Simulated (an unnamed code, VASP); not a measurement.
# ZnPd (ZnPd in the L11 ordering): VASP beside the unnamed code, part 2 of 2

Wanted: the spread between two codes on one cell, functional and k mesh. The cell is generated by rule, not measured, and may not be a known phase. The cell is taken from a series of runs on this material, whose earlier steps may have relaxed, scaled, displaced or heated it; both programs get it as it stands.

VASP 6.6.1 and the unnamed code.

So far: The starting structure; the unnamed code: relaxation of cell and atoms, PBEsol, pair 1; VASP: relaxation of cell and atoms, PBEsol, pair 1; Comparison.

## 5. VASP: relaxation of cell and atoms, PBEsol, pair 2

Level of this step: PBEsol; plane waves and PAW (Pd, Zn); invented cell (VASP).

The relaxed volume is the usual yardstick between codes: in a stiff, nearly cubic crystal its relative difference is about their pressure difference at one cell divided by the bulk modulus.

INCAR

```
SYSTEM = ZnPd
PREC = Accurate
ENCUT = 500
EDIFF = 1E-07
NELM = 120
ISMEAR = 0
SIGMA = 0.1
LREAL = .FALSE.
ALGO = Normal
GGA = PS
NBANDS = 17
LASPH = .TRUE.
LORBIT = 11
LWAVE = .FALSE.
LCHARG = .FALSE.
ISIF = 3
IBRION = 2
NSW = 80
EDIFFG = -0.005
GGA_COMPAT = .FALSE.
NELMIN = 4
KPAR = 2
```

POSCAR

```
ZnPd
1.0
    3.6660450000      1.6540510000      1.6540510000
    1.6540510000      3.6660450000      1.6540510000
    1.6540510000      1.6540510000      3.6660450000
Pd Zn
1 1
Direct
    0.0000000000      0.0000000000      0.0000000000
    0.5000000717      0.5000000717      0.5000000717
```

KPOINTS

```
Automatic mesh
0
Gamma
12 12 12
0 0 0
```

PAW data sets: Pd and Zn (PBE family, release 64).

Launch:

```bash
$ mpirun -np 2 vasp_std
```

Numbers of over 12 decimals in the logs are rounded to 6 here.

Log:

```text
[banner, memory and clock lines left out]
running    2 mpi-ranks, on    1 nodes
[...]
[... a notice as in an earlier step ...]

 LDA part: xc-table for (Slater+PW92), standard interpolation
 POSCAR, INCAR and KPOINTS ok, starting setup
[...]
entering main loop
       N       E                     dE             d eps       ncg     rms          rms(c)
DAV:   1     0.111417650869E+03    0.11142E+03   -0.10834E+04  6594   0.169E+03
DAV:   2    -0.472352658171E+01   -0.11614E+03   -0.11054E+03  6600   0.299E+02
DAV:   3    -0.879905583920E+01   -0.40755E+01   -0.40487E+01  7461   0.634E+01
DAV:   4    -0.883801645552E+01   -0.38961E-01   -0.38947E-01  7262   0.526E+00
[...]
DAV:  12    -0.838346275651E+01   -0.84895E-07   -0.18168E-06  6878   0.134E-02    0.440E-03
DAV:  13    -0.838346287939E+01   -0.12288E-06   -0.49360E-07  6933   0.118E-02    0.798E-04
DAV:  14    -0.838346284769E+01    0.31696E-07   -0.20310E-08  3310   0.164E-03
   1 F= -.83834628E+01 E0= -.83808610E+01  d E =-.838346E+01
[... from here on, the cycles between the ionic steps are left out ...]
   2 F= -.83838629E+01 E0= -.83812696E+01  d E =-.400022E-03
   3 F= -.83839228E+01 E0= -.83813298E+01  d E =-.459927E-03
   4 F= -.83842261E+01 E0= -.83816489E+01  d E =-.303334E-03
   5 F= -.83843117E+01 E0= -.83817373E+01  d E =-.388900E-03
[...]
reached required accuracy - stopping structural energy minimisation
```

Hardware: 2 MPI ranks of Intel Xeon Platinum 8559C (Emerald Rapids), shared host.

From OUTCAR (step 5):

```text
  Total        0.0033519      0.0033519      0.0033519     -0.0030233     -0.0030233     -0.0030233
  in kB        0.1891389      0.1891389      0.1891389     -0.1705990     -0.1705990     -0.1705990
  external PRESSURE =       0.1891389 kB  Pullay stress =       0.0000000 kB

 POSITION                                       TOTAL-FORCE (eV/Angst)
 -----------------------------------------------------------------------------------
      1.63868      3.66153      1.63868        -0.000000      0.000000      0.000000
      3.46945      3.46945      3.46945         0.000000     -0.000000     -0.000000
 -----------------------------------------------------------------------------------
    total drift:                               -0.000062     -0.000062     -0.000062

  FREE ENERGIE OF THE ION-ELECTRON SYSTEM (eV)
  ---------------------------------------------------
  free  energy   TOTEN  =        -8.3843116750 eV

  energy  without entropy=       -8.3791629773  energy(sigma->0) =       -8.38173733

[... 2 parts as in an earlier step ...]

[... 2 further parts left out ...]
[key lines of the parts left out:]
E-fermi :   6.6918
```

## 6. The unnamed code: relaxation of cell and atoms, PBEsol, pair 2

The same cell, functional, mesh and smearing now go to the unnamed code, which takes its cutoff from its data sets.

The cell is taken from a series of runs on this material, whose earlier steps may have relaxed, scaled, displaced or heated it; both programs get it as it stands.

input.yaml

```yaml
crystal:
  lattice:
    - [3.6660446264, 1.6540513946, 1.6540513946]
    - [1.6540513946, 3.6660446264, 1.6540513946]
    - [1.6540513946, 1.6540513946, 3.6660446264]
  atoms:
    - { symbol: Pd, position: [0.0, 0.0, 0.0] }
    - { symbol: Zn, position: [0.5, 0.5, 0.5] }
kpoints:
  mp_grid: { grid: [12, 12, 12] }
hamiltonian:
  xc: pbesol
scf:
  occupations: { method: gaussian, width: 0.1 }
output:
  forces: true
  stress: true
  eigenvalues: true
relax:
  adjacent_minimum: "off"
  f_tol: 0.005
  max_steps: 80
  cell: { stress_tol: 0.05 }
```

Launch:

```bash
$ dft run input.yaml --threads 4 --pin off --max-ram 8192MiB --backend cpu --events-out ev --progress --plain --runs-dir out
```

Log:

```text
[...]
Crystal: 2 atoms, lattice volume = 28.232 Å³
Basis set: ecut = 420 eV, 547 PW (Γ), FFT grids on a1−a3, a2−a3, a3, exchange–correlation on 40×40×60 points (8 copies of the dense FFT grid, shifted against one another)
Bands: 19, of which v1, the nominal top of the filled ones, is band 15 counted from 1 (14 counted from 0)
Symmetry: 12 space group operations
[...]
k-point 188: bands = [... 11 lower, 13.0219, 13.3406, 13.3406, 14.4278, 14.4278, 29.8803, 32.0979, 32.5396]
--- Relaxed structure (5 steps of the walk, 4 accepted, 1 SCFs on fresh bases) ---
[...]
cell:  # Å, volume = 28.3404 Å³
    - [3.653944, 1.629066, 1.629066]
    - [1.629066, 3.653944, 1.629066]
    - [1.629066, 1.629066, 3.653944]
  atoms:
    - { symbol: Pd, position: [0, 0, 0] }
    - { symbol: Zn, position: [0.5, 0.5, 0.500000] }
[key lines of the parts left out:]
SCF converged after 6 iterations
Free energy (F): -10188.403675 eV
Fermi energy:    16.181762 eV
P = ⅓ Tr σ = 0.0070 GPa (0.070 kbar)
```

Run time: 8.5 s. Hardware: 4 threads of Arm Neoverse V2, shared host; peak memory 0.41 GiB.

## 7. Differences

What differs besides the data sets and the points named for the pairs above, as far as they apply: the data sets hold 30 valence electrons in the unnamed code (on its default PAW (the set named soft_2) files) and 22 in VASP. Total energies have different zeros and are not compared.

Compared:

```
                                         quantity  unnamed  VASP  difference
                                      volume (Å³)   28.34  28.39     -0.19 %
edge a after relaxation, in the typed setting (Å)   4.320  4.333     -0.32 %
```

## 8. VASP: zone-centre phonons, PBEsol

Second derivatives magnify differences that forces hide, and they need a tight electronic threshold.

INCAR

```
SYSTEM = ZnPd
PREC = Accurate
ENCUT = 500
EDIFF = 1E-08
NELM = 120
ISMEAR = 1
SIGMA = 0.2
LREAL = .FALSE.
ALGO = Normal
GGA = PS
NBANDS = 17
LASPH = .TRUE.
LORBIT = 11
LWAVE = .FALSE.
LCHARG = .FALSE.
ISIF = 2
IBRION = 8
GGA_COMPAT = .FALSE.
KPAR = 2
```

POSCAR

```
ZnPd
1.0
    3.6529433101      1.6270879076      1.6270879076
    1.6270879076      3.6529433101      1.6270879076
    1.6270879076      1.6270879076      3.6529433101
Pd Zn
1 1
Direct
    0.0000000000      0.0000000000      0.0000000000
    0.5000000000      0.5000000000      0.5000000000
```

KPOINTS

```
Automatic mesh
0
Gamma
6 6 6
0 0 0
```

Launch:

```bash
$ mpirun -np 2 vasp_std
```

Log:

```text
[... set-up lines as in an earlier step ...]
 entering main loop
       N       E                     dE             d eps       ncg     rms          rms(c)
DAV:   1     0.112598834192E+03    0.11260E+03   -0.10620E+04  1096   0.168E+03
DAV:   2    -0.466088396234E+01   -0.11726E+03   -0.11204E+03  1116   0.304E+02
DAV:   3    -0.875916442083E+01   -0.40983E+01   -0.40534E+01  1227   0.636E+01
DAV:   4    -0.880024059168E+01   -0.41076E-01   -0.41061E-01  1244   0.543E+00
[...]
DAV:  13    -0.835331711642E+01   -0.64928E-07   -0.10756E-07  1212   0.345E-03    0.419E-04
DAV:  14    -0.835331707950E+01    0.36925E-07   -0.30908E-09   590   0.532E-04    0.529E-05
DAV:  15    -0.835331707702E+01    0.24738E-08   -0.46310E-10   581   0.215E-04
   1 F= -.83533171E+01 E0= -.83517567E+01  d E =-.468120E-02
 Linear response reoptimize wavefunctions to high precision
DAV:   1    -0.835331707461E+01    0.24170E-08   -0.96319E-11   598   0.126E-04
DAV:   2    -0.835331707464E+01   -0.29559E-10   -0.27110E-11   556   0.430E-05
 Linear response DOF=           2
 Linear response progress:
[...]
RMM:  13    -0.252008115849E+00    0.11550E-07   -0.37830E-09  4186   0.610E-05    0.150E-06
RMM:  14    -0.252008135830E+00   -0.19981E-07   -0.40985E-09  3393   0.553E-05    0.203E-07
RMM:  15    -0.252008135771E+00    0.58285E-10   -0.53627E-09  2819   0.529E-05    0.247E-07
 first order change of Fermi-energy   0.31114E-03
 force on displaced ion       1 direction 1 :  -4.959  -2.170  -2.170
 Linear response progress:
  Degree of freedom:   2/  2
       N       E                     dE             d eps       ncg     rms          rms(c)
RMM:   1    -0.207094101372E+00   -0.20709E+00    0.31823E-02  3330   0.212E+00
RMM:   2    -0.207154404224E+00   -0.60303E-04   -0.56518E-04  3776   0.232E-01    0.494E-02
RMM:   3    -0.206924796360E+00    0.22961E-03   -0.30419E-05  4108   0.414E-02    0.278E-02
RMM:   4    -0.206703175859E+00    0.22162E-03   -0.22945E-05  4127   0.330E-02    0.560E-03
[...]
RMM:  10    -0.206664333467E+00    0.16066E-06   -0.39953E-10  4493   0.672E-05    0.437E-06
RMM:  11    -0.206664351874E+00   -0.18407E-07   -0.24879E-10  4297   0.445E-05    0.168E-06
RMM:  12    -0.206664350014E+00    0.18592E-08   -0.44370E-11  3305   0.371E-05    0.305E-07
 first order change of Fermi-energy  -0.72180E-04
 force on displaced ion       2 direction 1 :  -4.978  -2.182  -2.182
 Linear response finished
```

Parts of OUTCAR (step 8):

```text
  Total        0.0408255      0.0408255      0.0408255      0.0296349      0.0296349      0.0296349
  in kB        2.3074283      2.3074283      2.3074283      1.6749428      1.6749428      1.6749428
  external PRESSURE =       2.3074283 kB  Pullay stress =       0.0000000 kB

 POSITION                                       TOTAL-FORCE (eV/Angst)
 -----------------------------------------------------------------------------------
      0.00000      0.00000      0.00000         0.000000      0.000000      0.000000
      3.45356      3.45356      3.45356        -0.000000     -0.000000     -0.000000
 -----------------------------------------------------------------------------------
    total drift:                               -0.000000      0.000000     -0.000000

[... 2 further parts left out ...]
```

## 9. The unnamed code: zone-centre phonons, PBEsol

The same cell, functional, mesh and smearing now go to the unnamed code, which takes its cutoff from its data sets.

The cell is taken from a series of runs on this material, whose earlier steps may have relaxed, scaled, displaced or heated it; both programs get it as it stands.

input.yaml

```yaml
crystal:
  lattice:
    - [3.6529433101, 1.6270879076, 1.6270879076]
    - [1.6270879076, 3.6529433101, 1.6270879076]
    - [1.6270879076, 1.6270879076, 3.6529433101]
  atoms:
    - { symbol: Pd, position: [0.0, 0.0, 0.0] }
    - { symbol: Zn, position: [0.5, 0.5, 0.5] }
kpoints:
  mp_grid: { grid: [6, 6, 6] }
hamiltonian:
  xc: pbesol
scf:
  occupations: { method: methfessel_paxton, width: 0.2 }
output:
  eigenvalues: true
phonons:
  method: dfpt
  qmesh: [2, 2, 2]
  temperatures: { t_max: 1000, t_step: 50 }
  qpath:
    path:
      - [[0.0, 0.0, 0.0], [0.5, 0.5, 0.5], [0.80465844, 0.19534156, 0.5]]
      - [[0.5, -0.19534156, 0.19534156], [0.5, 0.0, 0.0], [0.0, 0.0, 0.0], [0.34767078, -0.34767078, 0.0]]
      - [[0.65232922, 0.0, 0.34767078], [0.5, 0.0, 0.5], [0.0, 0.0, 0.0]]
    npoints: 10
```

Launch:

```bash
$ dft run input.yaml --threads 4 --pin off --max-ram 8192MiB --backend cpu --events-out ev --progress --plain --runs-dir out
```

Log:

```text
[...]
Crystal: 2 atoms, lattice volume = 28.347 Å³
Basis set: ecut = 420 eV, 553 PW (Γ), exchange–correlation on 60×60×60 points (8 copies of the dense FFT grid, shifted against one another)
Bands: 19, of which v1, the nominal top of the filled ones, is band 15 counted from 1 (14 counted from 0)
Symmetry: 12 space group operations
k-points: 32 of 216
[...]
largest difference from the sums on the solved wave vectors: F 6.67e-2 eV, S 9.90e-5 and C_V 3.23e-5 eV/K
  zero-point energy: 0.052425 eV/cell   skipped modes (ω ≤ 0): 3   left out of the sums: 2.84e-5 of the cell's modes: C_V's classical limit lies that fraction below 3 k_B per atom; for a crystal, a wire or a layer, F and S can be off by more, and a phonons.interpolated_qmesh denser along its periods is the remedy for the sampling
[key lines of the parts left out:]
SCF converged after 11 iterations
Free energy (F): -10188.372704 eV
Fermi energy:    16.103236 eV
```

Elapsed: 20 s, on 4 threads of Arm Neoverse V2, shared host; peak memory 0.57 GiB.

## 10. Differences

What differs besides the data sets and the points named for the pairs above, as far as they apply: VASP's run holds the zone centre alone; the data sets hold 30 valence electrons in the unnamed code (on its default PAW (the set named soft_2) files) and 22 in VASP. Total energies have different zeros and are not compared.

Both answers:

```
                  quantity  unnamed  VASP  difference
optical mode 1 to 2 (cm⁻¹)   135.9  136.9     -0.76 %
     optical mode 3 (cm⁻¹)   247.5  250.2     -1.10 %
```

Modes are paired by rising frequency, not by their patterns, so a pair may set unlike modes beside each other; they are those without the splitting of longitudinal modes.

## 11. What came out

```
difference in volume (relaxation of cell and atoms, PBEsol, pair 1)                                                  : -0.26 %
difference in edge a after relaxation, in the typed setting (relaxation of cell and atoms, PBEsol, pair 2)           : -0.32 %
r.m.s. difference of the optical zone-centre modes, each program's sorted by frequency (zone-centre phonons, PBEsol) : 1.8 cm⁻¹
difference in optical mode 3 (zone-centre phonons, PBEsol)                                                           : -1.1 %
```

In words: The difference in edge a after relaxation, in the typed setting is -0.32 % (relaxation of cell and atoms, PBEsol, pair 2), within the 1.2 % picked in this series as the mark of a large difference, as far as the stopping tolerances let one tell. The data sets hold unlike numbers of valence electrons (30 in the unnamed code and 22 in VASP), so part of the differences may come from the potentials. Among the rows given in per cent, the largest difference of the zone-centre phonons, PBEsol pair is in optical mode 3, -1.1 %. 1 further pair of this series is not shown here. Such differences can come from data sets, numerical settings and the points named under the comparisons, not from the functional's error against experiment.

[Lines on the potential files, build, host, timing and source positions are cut from VASP's logs without a mark.]

[Logs are printed without paths, hosts, clocks, repeated set-up lines and the standing remarks that a program may print on its own settings, such as how far it seeks lower states.]

[Hosts, paths, dates, database ids (printed as entryN), source tags and the programs' standing remarks are cut or masked in the printed files.]

[VASP runs that did not converge can be left out without a line of their own.]
